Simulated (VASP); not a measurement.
These are PBE GGA, VASP's PBE PAW potentials (set 64) (plane waves; VASP 6.6.1) values and carry that method's errors.

Input for VASP

**KPOINTS**
```
Automatic mesh
0
Gamma
10 10 1
0 0 0
```

INCAR:
```
SYSTEM = Mg(001) slab
PREC = Normal
ENCUT = 400
EDIFF = 1E-5
NELM = 100
ALGO = Normal
LREAL = .FALSE.
LASPH = .TRUE.
ISMEAR = 1
SIGMA = 0.1
GGA = PE
LWAVE = .TRUE.
LCHARG = .FALSE.
NELMIN = 4
LDIPOL = .TRUE.
IDIPOL = 3
DIPOL = 0.5 0.5 0.5
IBRION = 2
ISIF = 2
NSW = 50
EDIFFG = -0.03
```

### POSCAR
```
Mg(001) slab
1.0
  3.2102946657   0.0000000000   0.0000000000
 -1.6051473329   2.7801971881   0.0000000000
  0.0000000000   0.0000000000  24.9489766862
Mg
4
direct
  0.6666670000   0.3333330000   0.3462820000
  0.6666670000   0.3333330000   0.5512390000
  0.3333330000   0.6666670000   0.4487610000
  0.3333330000   0.6666670000   0.6537180000
```

POTCAR, in this order: Mg (PBE.64 set). Program: vasp_std.

What VASP printed:

File OSZICAR:
```
       N       E                     dE             d eps       ncg     rms          rms(c)
DAV:   1     0.106973814515E+02    0.10697E+02   -0.21040E+03   224   0.525E+02
DAV:   2    -0.541396165011E+01   -0.16111E+02   -0.15277E+02   360   0.577E+01
DAV:   3    -0.555274265430E+01   -0.13878E+00   -0.13726E+00   328   0.859E+00
DAV:   4    -0.555383544451E+01   -0.10928E-02   -0.10927E-02   376   0.811E-01
DAV:   5    -0.555384696746E+01   -0.11523E-04   -0.11523E-04   336   0.628E-02    0.154E+00
DAV:   6    -0.543695876990E+01    0.11689E+00   -0.92062E-01   264   0.272E+00    0.920E-01
DAV:   7    -0.541654057564E+01    0.20418E-01   -0.94718E-02   320   0.128E+00    0.535E-01
DAV:   8    -0.540978084582E+01    0.67597E-02   -0.39345E-02   312   0.885E-01    0.106E-01
DAV:   9    -0.540933110804E+01    0.44974E-03   -0.60601E-03   280   0.344E-01    0.321E-02
DAV:  10    -0.540927405544E+01    0.57053E-04   -0.70879E-04   336   0.120E-01    0.173E-02
DAV:  11    -0.540926909327E+01    0.49622E-05   -0.30337E-04   296   0.680E-02    0.894E-03
DAV:  12    -0.540928075106E+01   -0.11658E-04   -0.86561E-05   304   0.335E-02    0.455E-03
DAV:  13    -0.540932544158E+01   -0.44691E-04   -0.47987E-05   256   0.234E-02    0.218E-03
DAV:  14    -0.540934083756E+01   -0.15396E-04   -0.55210E-06   232   0.960E-03    0.166E-03
DAV:  15    -0.540935283120E+01   -0.11994E-04   -0.52794E-06   208   0.808E-03    0.445E-04
DAV:  16    -0.540935571802E+01   -0.28868E-05   -0.30409E-07   176   0.273E-03
   1 F= -.54093557E+01 E0= -.54085239E+01  d E =-.540936E+01
       N       E                     dE             d eps       ncg     rms          rms(c)
DAV:   1    -0.541142010182E+01   -0.20673E-02   -0.50012E-03   240   0.473E-01    0.120E-02
DAV:   2    -0.541142645286E+01   -0.63510E-05   -0.21340E-04   272   0.890E-02    0.624E-03
DAV:   3    -0.541142789872E+01   -0.14459E-05   -0.14718E-05   232   0.254E-02    0.420E-03
DAV:   4    -0.541142941438E+01   -0.15157E-05   -0.32691E-06   152   0.128E-02
   2 F= -.54114294E+01 E0= -.54106695E+01  d E =-.207370E-02
       N       E                     dE             d eps       ncg     rms          rms(c)
DAV:   1    -0.541681122564E+01   -0.53833E-02   -0.45042E-02   232   0.141E+00    0.359E-02
DAV:   2    -0.541688321830E+01   -0.71993E-04   -0.19483E-03   288   0.272E-01    0.187E-02
DAV:   3    -0.541689025356E+01   -0.70353E-05   -0.11683E-04   304   0.698E-02    0.124E-02
DAV:   4    -0.541689185170E+01   -0.15981E-05   -0.24975E-05   296   0.308E-02
   3 F= -.54168919E+01 E0= -.54163735E+01  d E =-.753613E-02
       N       E                     dE             d eps       ncg     rms          rms(c)
DAV:   1    -0.542425503524E+01   -0.73648E-02   -0.17975E-01   232   0.282E+00    0.686E-02
DAV:   2    -0.542455890530E+01   -0.30387E-03   -0.74325E-03   288   0.536E-01    0.366E-02
DAV:   3    -0.542459302545E+01   -0.34120E-04   -0.37506E-04   296   0.131E-01    0.235E-02
DAV:   4    -0.542460512673E+01   -0.12101E-04   -0.81283E-05   328   0.564E-02    0.358E-03
DAV:   5    -0.542460447972E+01    0.64700E-06   -0.92049E-06   272   0.151E-02
   4 F= -.54246045E+01 E0= -.54243377E+01  d E =-.152488E-01
       N       E                     dE             d eps       ncg     rms          rms(c)
DAV:   1    -0.542883492965E+01   -0.42298E-02   -0.71047E-01   232   0.558E+00    0.128E-01
DAV:   2    -0.542988999445E+01   -0.10551E-02   -0.27568E-02   288   0.104E+00    0.672E-02
DAV:   3    -0.543008605315E+01   -0.19606E-03   -0.11893E-03   320   0.240E-01    0.399E-02
DAV:   4    -0.543019773873E+01   -0.11169E-03   -0.16761E-04   320   0.843E-02    0.105E-02
DAV:   5    -0.543020840770E+01   -0.10669E-04   -0.31065E-05   280   0.298E-02    0.247E-03
DAV:   6    -0.543021022626E+01   -0.18186E-05   -0.15028E-06   312   0.760E-03
   5 F= -.54302102E+01 E0= -.54293035E+01  d E =-.208545E-01
```

**OUTCAR**
```
------------------------ aborting loop because EDIFF is reached ----------------------------------------
  FORCE on cell =-STRESS in cart. coord.  units (eV):
  Direction    XX          YY          ZZ          XY          YZ          ZX
  --------------------------------------------------------------------------------------
  Total       -1.6245577     -1.6245582      0.0076978      0.0000000      0.0000000      0.0000000
  in kB      -11.6888690    -11.6888728      0.0553863      0.0000000      0.0000000      0.0000000
  external PRESSURE =      -7.7741185 kB  Pullay stress =       0.0000000 kB
  volume of cell :      222.68
      direct lattice vectors                 reciprocal lattice vectors
     3.210294666  0.000000000  0.000000000     0.311497885  0.179843359  0.000000000
    -1.605147333  2.780197188  0.000000000     0.000000000  0.359686717  0.000000000
     0.000000000  0.000000000 24.948976686     0.000000000  0.000000000  0.040081804
 POSITION                                       TOTAL-FORCE (eV/Angst)
 -----------------------------------------------------------------------------------
      1.60515      0.92673      8.49133        -0.000000      0.000000      0.003999
      1.60515      0.92673     13.80733         0.000000      0.000000      0.013128
     -0.00000      1.85347     11.14164        -0.000000     -0.000000     -0.013128
     -0.00000      1.85347     16.45765         0.000000     -0.000000     -0.003999
 -----------------------------------------------------------------------------------
    total drift:                               -0.000000      0.000000      0.000000
  FREE ENERGIE OF THE ION-ELECTRON SYSTEM (eV)
  ---------------------------------------------------
  free  energy   TOTEN  =        -5.4302102263 eV

  energy  without entropy=       -5.4274899828  energy(sigma->0) =       -5.42930348

 reached required accuracy - stopping structural energy minimisation
```
(Selected blocks of OUTCAR.)

CONTCAR:
```
Mg(001) slab
   1.00000000000000
     3.2102946657000002    0.0000000000000000    0.0000000000000000
    -1.6051473328999999    2.7801971880999998    0.0000000000000000
     0.0000000000000000    0.0000000000000000   24.9489766862000018
  Mg
     4
Direct
     0.6666669999999968    0.3333330000000032    0.3403476722676392
     0.6666669999999968    0.3333330000000032    0.5534228108386928
     0.3333330000000032    0.6666669999999968    0.4465771891613072
     0.3333330000000032    0.6666669999999968    0.6596523277323607
```

The cell is a thin slab with vacuum, built from Mg (hcp): (001) face.
